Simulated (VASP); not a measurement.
# CoPd3 in VASP: single point with LDA

Aim: the single point of CoPd3 with LDA.

All numbers are computed with VASP 6.6.1; they aren't measurements. Logs are shortened: lines on timing, memory, paths and dates and some standing lists are left out, and cuts for length are marked.

### 1 The cell of the first run

The cell holds a slab with vacuum, 8 atoms: a = 2.753 Å, b = 5.506 Å, c = 19.473 Å, α = 90.00°, β = 90.00°, γ = 90.00°.

### 2 Single point, LDA, collinear spin, antiferromagnetic start

File INCAR:

```
PREC = Accurate
ENCUT = 520
EDIFF = 1E-7
ISMEAR = -1
SIGMA = 0.1
LREAL = False
LASPH = True
NELM = 150
ALGO = Normal
ISIF = 2
LWAVE = False
LCHARG = False
ISPIN = 2
MAGMOM = 0 0 0 0 0 0 2 -2
LORBIT = 11
LMAXMIX = 4
NBANDS = 53
KPAR = 4
```

File KPOINTS:

```
regular mesh
0
Gamma
  12 6 1
```

File POSCAR:

```
CoPd3
1.0
    2.7527670000      0.0000000000      0.0000000000
    0.0000000000      5.5055340000      0.0000000000
    0.0000000000      0.0000000000     19.4729870000
Pd Co
6 2
Direct
    0.0000000000      0.0000000000      0.3667511800
    0.0000000000      0.5000000000      0.3667511800
    0.5000000000      0.2500000000      0.4637622700
    0.5000000000      0.7500000000      0.4637622700
    0.5000000000      0.2500000000      0.6306562000
    0.5000000000      0.7500000000      0.6306562000
    0.0000000000      0.0000000000      0.5482403500
    0.0000000000      0.5000000000      0.5482403500
```

Potentials or basis: VASP PAW LDA potentials, release 64 (Pd, Co).

Started as:

```sh
cat potpaw_LDA.64/Pd/POTCAR potpaw_LDA.64/Co/POTCAR > POTCAR
mpirun -np 4 vasp_std > vasp.out
```

OUTCAR:

```text
PREC = Accurate
   ENCUT = 520
   EDIFF = 1E-7
   ISMEAR = -1
   LREAL = False
   LASPH = True
   NELM = 150
   ISIF = 2
   ISPIN = 2
   LORBIT = 11

 ion  position               nearest neighbor table
   1  0.000  0.000  0.367-   3 2.71   4 2.71   3 2.71   4 2.71   2 2.75   2 2.75
   2  0.000  0.500  0.367-   3 2.71   4 2.71   3 2.71   4 2.71   1 2.75   1 2.75
   3  0.500  0.250  0.464-   7 2.55   8 2.55   7 2.55   8 2.55   1 2.71   2 2.71   1 2.71   2 2.71
                             4 2.75   4 2.75   5 3.25
   4  0.500  0.750  0.464-   7 2.55   8 2.55   7 2.55   8 2.55   1 2.71   2 2.71   1 2.71   2 2.71
                             3 2.75   3 2.75   6 3.25
   5  0.500  0.250  0.631-   7 2.52   8 2.52   7 2.52   8 2.52   6 2.75   6 2.75   3 3.25
   6  0.500  0.750  0.631-   7 2.52   8 2.52   7 2.52   8 2.52   5 2.75   5 2.75   4 3.25
   7  0.000  0.000  0.548-   5 2.52   6 2.52   5 2.52   6 2.52   3 2.55   4 2.55   3 2.55   4 2.55
                             8 2.75   8 2.75
   8  0.000  0.500  0.548-   5 2.52   6 2.52   5 2.52   6 2.52   3 2.55   4 2.55   3 2.55   4 2.55
                             7 2.75   7 2.75

  LATTYP: Found a simple orthorhombic cell.
 ALAT       =     2.7527670000
 B/A-ratio  =     2.0000000000
 C/A-ratio  =     7.0739684833

  Lattice vectors:

 A1 = (   2.7527670000,   0.0000000000,   0.0000000000)
 A2 = (   0.0000000000,   5.5055340000,   0.0000000000)
 A3 = (   0.0000000000,   0.0000000000,  19.4729870000)

Analysis of symmetry for initial positions (statically):
=====================================================================
 Subroutine PRICEL returns following result:

  LATTYP: Found a simple tetragonal cell.
 ALAT       =     2.7527670000
 C/A-ratio  =     7.0739684833

  Lattice vectors:

 A1 = (   2.7527670000,   0.0000000000,   0.0000000000)
 A2 = (   0.0000000000,   2.7527670000,   0.0000000000)
 A3 = (   0.0000000000,   0.0000000000,  19.4729870000)

   2 primitive cells build up your supercell.

 Routine SETGRP: Setting up the symmetry group for a
 simple orthorhombic supercell.

 Subroutine GETGRP returns: Found  4 space group operations
 (whereof  4 operations were pure point group operations)
 out of a pool of  8 trial point group operations.

The static configuration has the point symmetry C_2v.

Analysis of symmetry for dynamics (positions and initial velocities):
=====================================================================
 Subroutine PRICEL returns following result:

  LATTYP: Found a simple tetragonal cell.
 ALAT       =     2.7527670000
 C/A-ratio  =     7.0739684833

  Lattice vectors:

 A1 = (   2.7527670000,   0.0000000000,   0.0000000000)
 A2 = (   0.0000000000,   2.7527670000,   0.0000000000)
 A3 = (   0.0000000000,   0.0000000000,  19.4729870000)

   2 primitive cells build up your supercell.

 Routine SETGRP: Setting up the symmetry group for a
 simple orthorhombic supercell.

 Subroutine GETGRP returns: Found  4 space group operations
 (whereof  4 operations were pure point group operations)
 out of a pool of  8 trial point group operations.

The dynamic configuration has the point symmetry C_2v.

Analysis of structural, dynamic, and magnetic symmetry:
=====================================================================
 Subroutine PRICEL returns following result:

  LATTYP: Found a simple tetragonal cell.
 ALAT       =     2.7527670000
 C/A-ratio  =     7.0739684833

  Lattice vectors:

 A1 = (   2.7527670000,   0.0000000000,   0.0000000000)
 A2 = (   0.0000000000,   2.7527670000,   0.0000000000)
 A3 = (   0.0000000000,   0.0000000000,  19.4729870000)

   2 primitive cells build up your supercell.

 Routine SETGRP: Setting up the symmetry group for a
 simple orthorhombic supercell.

 Subroutine GETGRP returns: Found  4 space group operations
 (whereof  4 operations were pure point group operations)
 out of a pool of  8 trial point group operations.

The overall configuration has the point symmetry C_2v.

 Subroutine INISYM returns: Found  4 space group operations
 (whereof  4 operations are pure point group operations),
 and found     2 'primitive' translations

----------------------------------------------------------------------------------------

                                     Primitive cell

  volume of cell :     147.5610

  direct lattice vectors                    reciprocal lattice vectors
     2.752767000  0.000000000  0.000000000     0.363270847  0.000000000  0.000000000
     0.000000000  2.752767000  0.000000000     0.000000000  0.363270847  0.000000000
     0.000000000  0.000000000 19.472987000     0.000000000  0.000000000  0.051353190

  length of vectors
     2.752767000  2.752767000 19.472987000     0.363270847  0.363270847  0.051353190

  position of ions in fractional coordinates (direct lattice)
     0.000000000  0.000000000  0.366751180
     0.500000000  0.500000000  0.463762270
     0.500000000  0.500000000  0.630656200
     0.000000000  0.000000000  0.548240350

  ion indices of the primitive-cell ions
   primitive index   ion index
                 1           1
                 2           3
                 3           5
                 4           7

----------------------------------------------------------------------------------------

 KPOINTS: regular mesh

Automatic generation of k-mesh.
 Grid dimensions read from file:
 generate k-points for:   12    6    1

 Generating k-lattice:

  Cartesian coordinates                     Fractional coordinates (reciprocal lattice)
     0.030272571  0.000000000  0.000000000     0.083333333  0.000000000  0.000000000
     0.000000000  0.030272571  0.000000000     0.000000000  0.166666667  0.000000000
     0.000000000  0.000000000  0.051353190     0.000000000  0.000000000  1.000000000

  Length of vectors
     0.030272571  0.030272571  0.051353190

  Shift w.r.t. Gamma in fractional coordinates (k-lattice)
     0.000000000  0.000000000  0.000000000

 Subroutine IBZKPT returns following result:
 ===========================================

 Found     28 irreducible k-points:

 Following reciprocal coordinates:
            Coordinates               Weight
  0.000000  0.000000  0.000000      1.000000
  0.083333  0.000000  0.000000      2.000000
  0.166667  0.000000  0.000000      2.000000
  0.250000  0.000000  0.000000      2.000000
  0.333333  0.000000  0.000000      2.000000
  0.416667  0.000000  0.000000      2.000000
[... 16 lines left out ...]
  0.083333  0.500000  0.000000      2.000000
  0.166667  0.500000  0.000000      2.000000
 [... further k-points ...]
   k-points           NKPTS =     28   k-points in BZ     NKDIM =     28   number of bands    NBANDS=     53
   number of dos      NEDOS =    301   number of ions     NIONS =      8
   total plane-waves  NPLWV = 126000
   dimension x,y,z NGX =    20 NGY =   42 NGZ =  150
   dimension x,y,z NGXF=    40 NGYF=   84 NGZF=  300
   ions per type =               6   2
   NGX,Y,Z   is equivalent  to a cutoff of  12.08, 12.68, 12.81 a.u.
   NGXF,Y,Z  is equivalent  to a cutoff of  24.16, 25.36, 25.61 a.u.
 SYSTEM =  unknown system
   PREC   = accura    normal or accurate (medium, high low for compatibility)
   ISTART =      0    job   : 0-new  1-cont  2-samecut
   ICHARG =      2    charge: 1-file 2-atom 10-const
   ISPIN  =      2    spin polarized calculation?
   LNONCOLLINEAR =      F non collinear calculations
   LSORBIT =      F    spin-orbit coupling
   LASPH  =      T    aspherical Exc in radial PAW
   ENCUT  =  520.0 eV  38.22 Ry    6.18 a.u.   5.12 10.24 36.21*2*pi/ulx,y,z
   NELM   =    150;   NELMIN=  2; NELMDL= -5     # of ELM steps
   EDIFF  = 0.1E-06   stopping-criterion for ELM
   LREAL  =      F    real-space projection
   EDIFFG = 0.1E-05   stopping-criterion for IOM
   NSW    =      0    number of steps for IOM
   IBRION =     -1    ionic relax: 0-MD 1-quasi-New 2-CG
   NFREE  =      0    steps in history (QN), initial steepest desc. (CG)
   ISIF   =      2    stress and relaxation
   ISYM   =      2    0-nonsym 1-usesym 2-fastsym
   POTIM  = 0.5000    time-step for ionic-motion
   TEBEG  =    0.0;   TEEND  =   0.0 temperature during run
   PSTRESS=    0.0 pullay stress
   NELECT =      78.0000    total number of electrons
   NUPDOWN=      -1.0000    fix difference up-down
   EMIN   =  10.00;   EMAX   =-10.00  energy-range for DOS
   EFERMI =   0.00;   METHOD = LEGACY
   ISMEAR =    -1;   SIGMA  =   0.10  broadening in eV -4-tet -1-fermi 0-gaus
   EFERMI_NEDOS =   21; number of points for ismear=-14 and -15
   IALGO  =     38    algorithm
   IMIX   =      4    mixing-type and parameters
     AMIX     =   0.40;   BMIX     =  1.00
     AMIX_MAG =   1.60;   BMIX_MAG =  1.00
  volume/ion in A,a.u.               =      36.89       248.95
  Fermi-wavevector in a.u.,A,eV,Ry     =   1.050604  1.985354 15.017697  1.103770
  Thomas-Fermi vector in A             =   2.185614
   LORBIT       =     11    0 simple, 1 ext, 2 COOP (PROOUT), +10 PAW based schemes
   GGA     = CA    functional components
   LHFCALC =     F    Hartree Fock is set to
   AEXX    =    0.0000 exact exchange contribution
   IVDW    =     0    specifies the selected vdW correction
   LEPSILON=     F    determine dielectric tensor
   LRPA    =     F    only Hartree local field effects (RPA)
 spin polarized calculation
  energy-cutoff  :      520.00
  volume of cell :      295.12
 maximum number of plane-waves:      8022
   NGX = 11   NGY = 21   NGZ = 73

 number of electron      78.0000034 magnetization      -0.0000000

 number of electron      78.0000034 magnetization       0.0000000

 Free energy of the ion-electron system (eV)
  ---------------------------------------------------
  ext. energy  EPLUGINS =         0.00000000
  ---------------------------------------------------
  free energy    TOTEN  =       -50.96011631 eV

  energy without entropy =      -50.50198374  energy(sigma->0) =      -50.73105002

 E-fermi :   0.3090     XC(G=0):  -5.9879

 val. band max:        0.2997624300   @ k =   0.4167   0.0000   0.0000
 cond. band min:       0.3119153039   @ k =   0.5000   0.1667   0.0000
 fundamental gap:      0.0121528739
 Fermi energy:         0.3090428842

 spin component 1

 k-point     1 :       0.0000    0.0000    0.0000
  band No.  band energies     occupation
      1      -7.0951      1.00000
      2      -5.2710      1.00000
      3      -5.1219      1.00000
      4      -4.8006      1.00000
      5      -4.7741      1.00000
      6      -4.7338      1.00000
[... 43 lines left out ...]
     50       5.3400      0.00000
     51       5.5227      0.00000
[... 1240 lines left out ...]
     50       6.4615      0.00000
     51       7.7819      0.00000

 [... further k-points ...]

 spin component 2

 k-point     1 :       0.0000    0.0000    0.0000
  band No.  band energies     occupation
      1      -7.0951      1.00000
      2      -5.2710      1.00000
      3      -5.1219      1.00000
      4      -4.8006      1.00000
      5      -4.7741      1.00000
      6      -4.7338      1.00000
[... 43 lines left out ...]
     50       5.3400      0.00000
     51       5.5227      0.00000
[... 1240 lines left out ...]
     50       6.4615      0.00000
     51       7.7819      0.00000

 [... further k-points ...]

 [bands above 51 left out]

------------------------ aborting loop because EDIFF is reached ----------------------------------------

  FORCE on cell =-STRESS in cart. coord.  units (eV):
  Direction    XX          YY          ZZ          XY          YZ          ZX
  --------------------------------------------------------------------------------------
  -------------------------------------------------------------------------------------
  Total       -8.5848050     -8.0191515     -0.8417250      0.0000000      0.0000000      0.0000000
  in kB      -46.6057544    -43.5348976     -4.5696122      0.0000000      0.0000000      0.0000000
  external PRESSURE =     -31.5700881 kB  Pullay stress =       0.0000000 kB

 VOLUME and BASIS-vectors are now :
 -----------------------------------------------------------------------------
  energy-cutoff  :      520.00
  volume of cell :      295.12
      direct lattice vectors                 reciprocal lattice vectors
     2.752767000  0.000000000  0.000000000     0.363270847  0.000000000  0.000000000
     0.000000000  5.505534000  0.000000000     0.000000000  0.181635424  0.000000000
     0.000000000  0.000000000 19.472987000     0.000000000  0.000000000  0.051353190

 POSITION                                       TOTAL-FORCE (eV/Angst)
 -----------------------------------------------------------------------------------
      0.00000      0.00000      7.14174        -0.000000     -0.000000      0.067383
      0.00000      2.75277      7.14174        -0.000000      0.000000      0.067383
      1.37638      1.37638      9.03084         0.000000     -0.000000      0.042977
      1.37638      4.12915      9.03084         0.000000     -0.000000      0.042977
      1.37638      1.37638     12.28076         0.000000     -0.000000     -0.056867
      1.37638      4.12915     12.28076         0.000000     -0.000000     -0.056867
      0.00000      0.00000     10.67588        -0.000000      0.000000     -0.053493
      0.00000      2.75277     10.67588        -0.000000      0.000000     -0.053493
 -----------------------------------------------------------------------------------
    total drift:                               -0.000000      0.000000     -0.001304

  FREE ENERGIE OF THE ION-ELECTRON SYSTEM (eV)
  ---------------------------------------------------
  free  energy   TOTEN  =       -50.9601163076 eV

  energy  without entropy=      -50.5019837403  energy(sigma->0) =      -50.73105002

 total charge

# of ion       s       p       d       tot
------------------------------------------
    1        0.461   0.321   8.529   9.311
    2        0.461   0.321   8.529   9.311
    3        0.531   0.562   8.486   9.580
    4        0.531   0.562   8.486   9.580
    5        0.516   0.379   8.529   9.424
    6        0.516   0.379   8.529   9.424
    7        0.454   0.459   7.226   8.139
    8        0.454   0.459   7.226   8.139
--------------------------------------------------
tot          3.925   3.443  65.539  72.907

 magnetization (x)

# of ion       s       p       d       tot
------------------------------------------
    1        0.008  -0.005  -0.009  -0.007
    2       -0.008   0.005   0.009   0.007
    3        0.000   0.000   0.000   0.000
    4        0.000   0.000   0.000   0.000
    5        0.000   0.000   0.000   0.000
    6        0.000   0.000   0.000   0.000
    7        0.007   0.009   1.688   1.705
    8       -0.007  -0.009  -1.688  -1.705
--------------------------------------------------
tot          0.000   0.000   0.000   0.000
```

It took 13 min on 4 MPI ranks of Intel Xeon Platinum 8259CL at 2.50GHz (Skylake/Cascade Lake), shared host; peak memory 0.73 GiB.

Results:

| Property | Result |
| --- | --- |
| Free energy | -50.9601 eV |
| Largest force | 0.067 eV/Å |
| Band gap on the k mesh | zero (filled and empty bands overlap) |
| Net moment | 0.00 μB per cell |
| Site moments | Pd -0.01, +0.01, +0.00 (each value once); Co +1.71, -1.71 μB |
| Valence electrons inside the program's atomic spheres | Pd 9.31, 9.58, 9.42 (each value once); Co 8.14 |

Forces on the atoms (eV/Å):
```
Pd   0.000  0.000  0.067
Pd   0.000  0.000  0.067
Pd   0.000  0.000  0.043
Pd   0.000  0.000  0.043
Pd   0.000  0.000 -0.057
Pd   0.000  0.000 -0.057
Co   0.000  0.000 -0.053
Co   0.000  0.000 -0.053
```

Caveat: there is no dipole correction, which matters where the two faces differ; the antiferromagnetic order is the one typed at the start, and another may lie lower.
